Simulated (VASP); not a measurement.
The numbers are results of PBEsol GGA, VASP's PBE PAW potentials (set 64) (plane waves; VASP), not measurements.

VASP ran on this input.

**INCAR**
```
ALGO=Normal
EDIFF=1E-6
EDIFFG=-0.02
ENCUT=500
GGA=PS
IBRION=2
ISIF=3
ISMEAR=1
LASPH=.True.
LCHARG=.False.
LMAXMIX=4
LREAL=.False.
LWAVE=.False.
NELM=100
NSW=40
PREC=Accurate
PSTRESS=200
SIGMA=0.1
SYSTEM=Al3Sc
```

**POSCAR**
```
Al3Sc
1.0
  3.8653624859   0.0000000000   0.0000000000
  0.0000000000   3.8653624859   0.0000000000
  0.0000000000   0.0000000000   3.8653624859
Sc Al
1 3
Cart
  0.0000000000   0.0000000000   0.0000000000
  0.0000000000   1.9326812429   1.9326812429
  1.9326812429   0.0000000000   1.9326812429
  1.9326812429   1.9326812429   0.0000000000
```

File KPOINTS:
```
K-points
0
Gamma
8 8 8
0 0 0
```

POTCAR, in this order: Sc_sv Al (PBE.64 set). Program: vasp_std.

Output

**OSZICAR**
```
       N       E                     dE             d eps       ncg     rms          rms(c)
DAV:   1     0.122269714791E+03    0.12227E+03   -0.83931E+03   980   0.129E+03
DAV:   2    -0.125362990117E+02   -0.13481E+03   -0.13285E+03   992   0.372E+02
DAV:   3    -0.209809350355E+02   -0.84446E+01   -0.80672E+01  1534   0.769E+01
DAV:   4    -0.211249693544E+02   -0.14403E+00   -0.14405E+00  1414   0.107E+01
DAV:   5    -0.211287362932E+02   -0.37669E-02   -0.37667E-02  1364   0.147E+00    0.126E+01
DAV:   6    -0.203174056984E+02    0.81133E+00   -0.37430E+00  1576   0.252E+01    0.504E+00
DAV:   7    -0.202500376921E+02    0.67368E-01   -0.69387E-02  1066   0.212E+00    0.251E+00
DAV:   8    -0.202274599221E+02    0.22578E-01   -0.30200E-02  1510   0.151E+00    0.257E-01
DAV:   9    -0.202270096034E+02    0.45032E-03   -0.29357E-03  1214   0.481E-01    0.132E-01
DAV:  10    -0.202269516106E+02    0.57993E-04   -0.33934E-04  1382   0.145E-01    0.956E-02
DAV:  11    -0.202269473784E+02    0.42322E-05   -0.30569E-05  1222   0.422E-02    0.589E-02
DAV:  12    -0.202269470169E+02    0.36151E-06   -0.84556E-06  1350   0.219E-02
   1 F= -.13017697E+02 E0= -.13017372E+02  d E =-.130177E+02
```

### OUTCAR
```
------------------------ aborting loop because EDIFF is reached ----------------------------------------
  FORCE on cell =-STRESS in cart. coord.  units (eV):
  Direction    XX          YY          ZZ          XY          YZ          ZX
  --------------------------------------------------------------------------------------
  Total        7.1519173      7.1519173      7.1519173      0.0000000      0.0000000     -0.0000000
  in kB      198.4094628    198.4094628    198.4094628      0.0000000      0.0000000     -0.0000000
  external PRESSURE =      -1.5905372 kB  Pullay stress =     200.0000000 kB
  volume of cell :       57.75
      direct lattice vectors                 reciprocal lattice vectors
     3.865362486  0.000000000  0.000000000     0.258707949  0.000000000  0.000000000
     0.000000000  3.865362486  0.000000000     0.000000000  0.258707949  0.000000000
     0.000000000  0.000000000  3.865362486     0.000000000  0.000000000  0.258707949
 POSITION                                       TOTAL-FORCE (eV/Angst)
 -----------------------------------------------------------------------------------
      0.00000      0.00000      0.00000         0.000000      0.000000      0.000000
      0.00000      1.93268      1.93268         0.000000      0.000000      0.000000
      1.93268      0.00000      1.93268         0.000000      0.000000      0.000000
      1.93268      1.93268      0.00000         0.000000      0.000000      0.000000
 -----------------------------------------------------------------------------------
    total drift:                               -0.000000     -0.000000     -0.000000
  FREE ENERGIE OF THE ION-ELECTRON SYSTEM (eV)
  ---------------------------------------------------
  free  energy   TOTEN  =       -20.2269470169 eV

  energy  without entropy=      -20.2259719826  energy(sigma->0) =      -20.22662201
  enthalpy is  TOTEN    =       -13.0176968602 eV   P V=        7.2092501566

 reached required accuracy - stopping structural energy minimisation
```
(Selected blocks of OUTCAR.)

**OUTCAR**
```
 val. band max:        8.7298919690   @ k =   0.3750   0.2500   0.0000

 cond. band min:       8.8101275170   @ k =   0.5000   0.2500   0.2500


 Fermi energy:         8.7707655275

 k-point     1 :       0.0000    0.0000    0.0000
  band No.  band energies     occupation
      1     -39.3633      2.00000
      2     -18.2368      2.00000
      3     -18.2368      2.00000
      4     -18.2368      2.00000
      5      -2.1128      2.00000
      6       5.9300      2.00000
      7       5.9300      2.00000
      8       6.9558      2.00000
      9       6.9558      2.00000
     10       6.9558      2.00000
     11       9.9774     -0.00000
     12      10.1659     -0.00000
     13      10.1659     -0.00000
     14      10.1659     -0.00000

 k-point     2 :       0.1250    0.0000    0.0000
  band No.  band energies     occupation
      1     -39.3628      2.00000
      2     -18.2476      2.00000
      3     -18.2360      2.00000
      4     -18.2360      2.00000
      5      -1.9473      2.00000
      6       4.8934      2.00000
      7       6.0410      2.00000
      8       6.9420      2.00000
      9       6.9420      2.00000
     10       7.5425      2.00000
     11      10.1115     -0.00000
     12      10.1115     -0.00000
     13      10.2251     -0.00000
     14      10.6588     -0.00000

 k-point     3 :       0.2500    0.0000    0.0000
  band No.  band energies     occupation
      1     -39.3616      2.00000
      2     -18.2735      2.00000
      3     -18.2340      2.00000
      4     -18.2340      2.00000
      5      -1.4612      2.00000
      6       3.3403      2.00000
      7       6.3470      2.00000
      8       6.8996      2.00000
      9       6.8996      2.00000
     10       8.3611      2.00000
     11      10.0458     -0.00000
     12      10.0458     -0.00000
     13      10.3776     -0.00000
     14      11.7943      0.00000

 k-point     4 :       0.3750    0.0000    0.0000
  band No.  band energies     occupation
...
```

The compound is Al3Sc in the L1_2 structure. It was relaxed first under an external pressure of 20 GPa.
